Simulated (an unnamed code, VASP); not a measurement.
# Cross-check of SnCl2 (1T-SnCl2, 1 layer) between VASP and the unnamed code, part 2 of 2

One calculation is typed for both programs; each brings its own data sets. How far apart do they land? Of the first pair: The structure shown is the start of the unnamed-code relaxation below; VASP solves that cell, so the two are compared at the walk's first step.

VASP 6.6.1 and the unnamed code.

So far: Starting point; the unnamed code: relaxation, PBE.

## Step 3: VASP: single point, PBE, start cell, pair 1

Level of this step: PBE; plane waves and PAW (Cl, Sn_d) (VASP).

The same cell, functional, mesh and smearing now go to VASP, with its own data sets.

Lines of VASP's logs that name or quote its potential files are left out.

INCAR reads:

```
SYSTEM = SnCl2
PREC = Accurate
ENCUT = 400
EDIFF = 1E-06
NELM = 120
ISMEAR = -1
SIGMA = 0.05
LREAL = .FALSE.
ALGO = Normal
GGA = PE
NBANDS = 20
LORBIT = 11
LWAVE = .FALSE.
LCHARG = .FALSE.
ISIF = 2
LDIPOL = .TRUE.
IDIPOL = 3
DIPOL = 0.5 0.5 0.5
LVHAR = .TRUE.
LASPH = .TRUE.
GGA_COMPAT = .FALSE.
EFERMI = MIDGAP
NELMDL = -8
```

POSCAR reads:

```
SnCl2
1.0
    3.2841530000      0.0000000000      0.0000000000
   -1.6420760000      2.8441600000      0.0000000000
    0.0000000000      0.0000000000     19.8119320000
Cl Sn
2 1
Direct
    0.6666664051      0.3333332161      0.4290343819
    0.3333332904      0.6666667839      0.5709656181
    0.0000000000      0.0000000000      0.5000000000
```

KPOINTS reads:

```
Automatic mesh
0
Gamma
12 12 1
0 0 0
```

PAW data sets: Cl and Sn_d (PBE family, release 64).

The run is started by

```sh
mpirun -np 1 vasp_std
```

Numbers of over 12 decimals in the logs are rounded to 6 here.

The program printed:

```text
[banner, memory and clock lines left out]
running    1 mpi-ranks, on    1 nodes
 distrk:  each k-point on    1 cores,    1 groups
 distr:  one band on    1 cores,    1 groups

 POSCAR found type information on POSCAR ClSn
 POSCAR found :  2 types and       3 ions
 LDA part: xc-table for (Slater+PW92), standard interpolation
 POSCAR, INCAR and KPOINTS ok, starting setup
 FFT: planning ... GRIDC
 FFT: planning ... GRID_SOFT
 FFT: planning ... GRID
 WAVECAR not read
 entering main loop
       N       E                     dE             d eps       ncg     rms          rms(c)
DAV:   1     0.247415399300E+03    0.24742E+03   -0.11497E+04   816   0.107E+03
DAV:   2     0.262665593485E+02   -0.22115E+03   -0.21455E+03  1016   0.273E+02
DAV:   3    -0.342346358705E+01   -0.29690E+02   -0.29403E+02   932   0.119E+02
DAV:   4    -0.452193121623E+01   -0.10985E+01   -0.10952E+01  1024   0.252E+01
DAV:   5    -0.455073902290E+01   -0.28808E-01   -0.28798E-01  1008   0.409E+00
DAV:   6    -0.455211838200E+01   -0.13794E-02   -0.13793E-02  1088   0.835E-01
DAV:   7    -0.455220836830E+01   -0.89986E-04   -0.89986E-04  1112   0.179E-01
DAV:   8    -0.455220899018E+01   -0.62188E-06   -0.62193E-06  1020   0.162E-02    0.215E+01
DAV:   9    -0.429305139776E+01    0.25916E+00   -0.42108E-01   956   0.415E+00    0.123E+01
DAV:  10    -0.426824601940E+01    0.24805E-01   -0.35689E-01  1032   0.358E+00    0.122E+00
DAV:  11    -0.426090084408E+01    0.73452E-02   -0.58029E-02   856   0.149E+00    0.402E-01
DAV:  12    -0.426113580437E+01   -0.23496E-03   -0.29989E-03   908   0.500E-01    0.975E-02
DAV:  13    -0.426115333802E+01   -0.17534E-04   -0.20246E-04  1080   0.101E-01    0.369E-02
DAV:  14    -0.426116967463E+01   -0.16337E-04   -0.57243E-05  1032   0.665E-02    0.191E-02
DAV:  15    -0.426118347669E+01   -0.13802E-04   -0.51715E-06   984   0.172E-02    0.103E-02
DAV:  16    -0.426121571787E+01   -0.32241E-04   -0.41842E-06   828   0.114E-02    0.314E-03
DAV:  17    -0.426126026076E+01   -0.44543E-04   -0.50160E-06   724   0.776E-03    0.366E-03
DAV:  18    -0.426128244999E+01   -0.22189E-04   -0.46482E-06   704   0.719E-03    0.184E-03
DAV:  19    -0.426128428165E+01   -0.18317E-05   -0.19039E-07   824   0.204E-03    0.661E-04
DAV:  20    -0.426128701968E+01   -0.27380E-05   -0.27681E-07   712   0.256E-03    0.563E-04
DAV:  21    -0.426128769954E+01   -0.67987E-06   -0.99705E-09   772   0.754E-04
   1 F= -.42612877E+01 E0= -.42612721E+01  d E =-.312767E-04
```

OUTCAR, selected parts (step 3):

```text
ion  position               nearest neighbor table
   1  0.667  0.333  0.429-   3 2.36   3 2.36   3 2.36
   2  0.333  0.667  0.571-   3 2.36   3 2.36   3 2.36
   3  0.000  0.000  0.500-   2 2.36   1 2.36   1 2.36   2 2.36   2 2.36   1 2.36

  LATTYP: Found a hexagonal cell.
 ALAT       =     3.2841530000
 C/A-ratio  =     6.0325849618

 Subroutine GETGRP returns: Found 12 space group operations
 (whereof 12 operations were pure point group operations)

The static configuration has the point symmetry D_3d.

 Found     19 irreducible k-points:

   k-points           NKPTS =     19   k-points in BZ     NKDIM =     19   number of bands    NBANDS=     20

   dimension x,y,z NGX =    24 NGY =   24 NGZ =  140
   dimension x,y,z NGXF=    48 NGYF=   48 NGZF=  280

   ENCUT  =  400.0 eV  29.40 Ry    5.42 a.u.   5.36  5.36 32.31*2*pi/ulx,y,z

   NELECT =      28.0000    total number of electrons

 k-points in reciprocal lattice and weights: Automatic mesh
   0.00000000  0.00000000  0.00000000       0.007
   0.08333333 -0.00000000  0.00000000       0.042
   0.16666667 -0.00000000  0.00000000       0.042
   0.25000000 -0.00000000  0.00000000       0.042
   0.33333333 -0.00000000  0.00000000       0.042
   0.41666667  0.00000000  0.00000000       0.042
   0.50000000 -0.00000000  0.00000000       0.021
   0.08333333  0.08333333  0.00000000       0.042
   0.16666667  0.08333333  0.00000000       0.083
[...]
0.33333333  0.25000000  0.00000000       0.083
   0.33333333  0.33333333  0.00000000       0.014

 dipolmoment           0.000000      0.000000     -0.000000 electrons x Angstroem

 average (electrostatic) potential at core
       1 -98.0002       2 -98.0002       3-107.6343

 E-fermi :   1.1553

 k-point     1 :       0.0000    0.0000    0.0000
  band No.  band energies     occupation
    ...
     10      -5.0501      2.00000
     11      -5.0501      2.00000
     12      -4.5721      2.00000
     13      -4.5721      2.00000
     14      -0.0356      2.00000
     15       1.4521      0.00527
     16       3.3242      0.00000
     17       3.4015      0.00000
     18       4.1460      0.00000
     19       4.1460      0.00000
    ...

 k-point     2 :       0.0833   -0.0000    0.0000
  band No.  band energies     occupation
    ...
     10      -5.5367      2.00000
     11      -5.2138      2.00000
     12      -4.9276      2.00000
     13      -4.5735      2.00000
     14       0.2566      2.00000
     15       1.8918      0.00000
     16       3.3365      0.00000
     17       3.4327      0.00000
     18       3.9044      0.00000
     19       4.3296      0.00000
    ...

 k-point     3 :       0.1667   -0.0000    0.0000
  band No.  band energies     occupation
    ...
     10      -5.9022      2.00000
     11      -5.7142      2.00000
     12      -5.5911      2.00000
     13      -4.6224      2.00000
     14       0.6606      1.99990
     15       2.4307      0.00000
     16       3.2181      0.00000
     17       3.7543      0.00000
     18       4.1579      0.00000
     19       4.7219      0.00000
    ...

  Total       25.2910752     25.2910764     21.2052501      0.0000044      0.0000000      0.0000000
  in kB      218.9644648    218.9644759    183.5903061      0.0000385      0.0000000      0.0000000
  external PRESSURE =     207.1730823 kB  Pullay stress =       0.0000000 kB

  energy-cutoff  :      400.00
  volume of cell :      185.06
      direct lattice vectors                 reciprocal lattice vectors
     3.284153000  0.000000000  0.000000000     0.304492513  0.175798776  0.000000000
    -1.642076000  2.844160000  0.000000000     0.000000000  0.351597660  0.000000000
     0.000000000  0.000000000 19.811932000     0.000000000  0.000000000  0.050474633

 POSITION                                       TOTAL-FORCE (eV/Angst)
 -----------------------------------------------------------------------------------
      1.64208      0.94805      8.50000         0.000000     -0.000000     -7.558082
     -0.00000      1.89611     11.31193        -0.000000      0.000000      7.558082
      0.00000      0.00000      9.90597        -0.000000      0.000000      0.000000
 -----------------------------------------------------------------------------------
    total drift:                                0.000881     -0.000000      0.000000

  FREE ENERGIE OF THE ION-ELECTRON SYSTEM (eV)
  ---------------------------------------------------
  free  energy   TOTEN  =        -4.2612876995 eV

  energy  without entropy=       -4.2612564228  energy(sigma->0) =       -4.26127206

 vacuum level on the upper side and lower side of the slab         3.928         3.928

 total charge
# of ion       s       p       d       tot
------------------------------------------
    1        1.631   3.613   0.000   5.244
    2        1.631   3.613   0.000   5.244
    3        1.564   1.051  10.256  12.871
--------------------------------------------------
tot          4.826   8.277  10.256  23.359

[... 3 further parts left out ...]
```

The gap is read on the k-mesh alone, so it is an upper bound where the band edges lie off the mesh.

## Step 4: Comparison

Known differences besides the potentials themselves: the cutoff is 420 eV in the unnamed code and 400 eV in VASP. Total energies have different zeros and are not compared.

Forces (eV/Å; atoms numbered as in POSCAR):

```csv
atom,"unnamed code x, y, z","VASP x, y, z"
Cl1,"0.000, 0.000, -7.521","0.000, 0.000, -7.558"
Cl2,"0.000, 0.000, 7.521","0.000, 0.000, 7.558"
Sn3,"0.000, 0.000, 0.000","0.000, 0.000, 0.000"
```

The forces differ by 18 meV/Å r.m.s., which is 0.5 % of the r.m.s. force of 3.563 eV/Å (both taken over all components). Where the cell holds vacuum, a pressure given here is an average over it and none of the material.

## Step 5: unnamed code: relaxation, PBE

This run makes the geometry at which the two programs are then compared.

The structure compared here is the end of the unnamed-code relaxation.

This is the run of step 2 again, met here at its other cell.

## Step 6: VASP: single point, PBE, cell relaxed in part, pair 2

The same cell, functional, mesh and smearing now go to VASP, with its own data sets.

INCAR, as its differences from that of step 3:

```diff
@@ -2,3 +2,3 @@
 PREC = Accurate
-ENCUT = 400
+ENCUT = 500
 EDIFF = 1E-06
```

POSCAR reads:

```
SnCl2
1.0
    4.2969573684      0.0000000000      0.0000000000
   -2.1484786842      3.7212742400      0.0000000000
    0.0000000000      0.0000000000     19.8119316783
Cl Sn
2 1
Direct
    0.6666666667      0.3333333333      0.4248931936
    0.3333333333      0.6666666667      0.5751066170
    0.0000000000      0.0000000000      0.5000001894
```

KPOINTS is that of step 3.

The run is started by

```sh
mpirun -np 1 vasp_std
```

The program printed:

```text
[... set-up lines as in an earlier step ...]
 entering main loop
       N       E                     dE             d eps       ncg     rms          rms(c)
DAV:   1     0.214249815757E+03    0.21425E+03   -0.11265E+04   896   0.106E+03
DAV:   2     0.237621738404E+02   -0.19049E+03   -0.18386E+03  1000   0.234E+02
DAV:   3    -0.977703232950E+01   -0.33539E+02   -0.33265E+02   948   0.104E+02
DAV:   4    -0.110023684551E+02   -0.12253E+01   -0.12208E+01   912   0.256E+01
[...]
DAV:  19    -0.104401901052E+02   -0.26801E-04   -0.34890E-06   800   0.903E-03    0.123E-03
DAV:  20    -0.104401983079E+02   -0.82027E-05   -0.11204E-06   768   0.431E-03    0.162E-03
DAV:  21    -0.104401984828E+02   -0.17489E-06   -0.51528E-08   604   0.139E-03
   1 F= -.10440198E+02 E0= -.10440198E+02  d E =-.920677E-11
```

Parts of OUTCAR (step 6):

```text
  Total       -0.0465972     -0.0465972     -0.0432090     -0.0000000      0.0000000      0.0000000
  in kB       -0.2356626     -0.2356626     -0.2185271     -0.0000000      0.0000000      0.0000000
  external PRESSURE =      -0.2299508 kB  Pullay stress =       0.0000000 kB

 POSITION                                       TOTAL-FORCE (eV/Angst)
 -----------------------------------------------------------------------------------
      2.14848      1.24042      8.41795        -0.000000      0.000000      0.000753
     -0.00000      2.48085     11.39397         0.000000     -0.000000     -0.000753
      0.00000      0.00000      9.90597        -0.000000      0.000000     -0.000000
 -----------------------------------------------------------------------------------
    total drift:                                0.000000      0.000000      0.001108

  FREE ENERGIE OF THE ION-ELECTRON SYSTEM (eV)
  ---------------------------------------------------
  free  energy   TOTEN  =       -10.4401984828 eV

  energy  without entropy=      -10.4401984828  energy(sigma->0) =      -10.44019848

[... 1 part as in an earlier step ...]

[... 2 further parts left out ...]
[key lines of the parts left out:]
E-fermi :  -3.1580
```

## Step 7: Comparison

What differs besides the data sets and the points named for the pairs above, as far as they apply: the cutoff is 420 eV in the unnamed code and 500 eV in VASP; the unnamed code's pressure holds a Pulay correction, VASP's none. Total energies have different zeros and are not compared.

Compared:

```csv
quantity,unnamed code,VASP,difference
pressure (GPa),0.00,-0.02,+0.02
gap on the k mesh (eV),2.377,2.379,-0.001
```

The largest component of a force difference here is 2 meV/Å. A gap on the mesh is an upper bound, since the band edges may lie between its points. Where the cell holds vacuum, a pressure given here is an average over it and none of the material.

## Step 8: What came out

| Quantity | Value |
| --- | --- |
| r.m.s. force difference (single point, PBE, start cell, pair 1) | 0.50 % of the r.m.s. force |
| difference in gap on the k mesh (single point, PBE, cell relaxed in part, pair 2) | -0.0014 eV |

The r.m.s. force difference is 0.50 % of the r.m.s. force (single point, PBE, start cell, pair 1), within the 3 % picked in this series as the mark of a large difference. How closely two codes agree says nothing of how well the functional describes the real material.

[Lines on the potential files, build, host, timing and source positions are cut from VASP's logs without a mark.]

[Logs are printed without paths, hosts, clocks, repeated set-up lines and the standing remarks that a program may print on its own settings, such as how far it seeks lower states.]

[Hosts, paths, dates, database ids (printed as entryN), source tags and the programs' standing remarks are cut or masked in the printed files.]

[VASP runs that did not converge can be left out without a line of their own.]
